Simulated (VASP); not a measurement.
Method: r2SCAN meta-GGA, VASP's PBE PAW potentials (set 64) (plane waves; VASP).

A VASP calculation is set up with these files.

### POSCAR
```
AlB2
1
    1.4942341747    -2.5880890536    -0.0074711709
    1.4942341747     2.5880890536    -0.0074711709
   -0.0163532219     0.0000000000     3.2706443878
Al B
1 2
Direct
  0.0000000000   0.0000000000   1.0000000000
  0.3333330000   0.6666670000   0.5000000000
  0.6666670000   0.3333330000   0.5000000000
```

**INCAR**
```
IBRION = 2   ! conjugate gradients
LREAL = .FALSE.   ! projection in real space or not
ENCUT = 600   ! plane-wave cut-off (eV)
LCHARG = .FALSE.
ISIF = 2   ! forces and stress, cell fixed
EDIFFG = -0.01   ! ionic stop
EDIFF = 1E-7
METAGGA = R2SCAN
LASPH = .TRUE.   ! aspherical one-centre terms
PREC = Accurate
SIGMA = 0.1
NSW = 30
ALGO = Normal   ! blocked Davidson
LMIXTAU = .TRUE.
NELM = 100   ! most electronic steps
SYSTEM = AlB2
LWAVE = .FALSE.
ISMEAR = 1
```

File KPOINTS:
```
Automatic mesh
0
Gamma
12 12 10
0 0 0
```

POTCAR, in this order: Al B (PBE.64 set). Program: vasp_std.

Task: Estimate the energy per atom (σ→0), band gap (on the k-mesh).

Result: 
```yaml
energy per atom (σ→0): -7.191 eV/atom
band gap (on the k-mesh): none (metal, semimetal or under 0.01 eV)
```

OSZICAR:
```
...
DAV:  11    -0.215736999556E+02    0.22736E-02   -0.20976E-03  7176   0.590E-01    0.436E-02
DAV:  12    -0.215735685153E+02    0.13144E-03   -0.48872E-04  7472   0.297E-01    0.964E-03
DAV:  13    -0.215734791447E+02    0.89371E-04   -0.69984E-05  8136   0.113E-01    0.265E-03
DAV:  14    -0.215734840021E+02   -0.48573E-05   -0.47762E-06  9144   0.304E-02    0.158E-03
DAV:  15    -0.215734836444E+02    0.35762E-06   -0.20119E-06  7144   0.199E-02    0.905E-04
DAV:  16    -0.215734840545E+02   -0.41005E-06   -0.62458E-07  6888   0.120E-02    0.641E-04
DAV:  17    -0.215734840631E+02   -0.86598E-08   -0.25940E-08  4176   0.217E-03
   1 F= -.21573484E+02 E0= -.21573375E+02  d E =-.215735E+02
```

The compound is AlB2 in the AlB2 type structure. This cell was strained or had an atom moved on purpose. The electron count is odd and the run is not spin-polarised, which forces a metal.
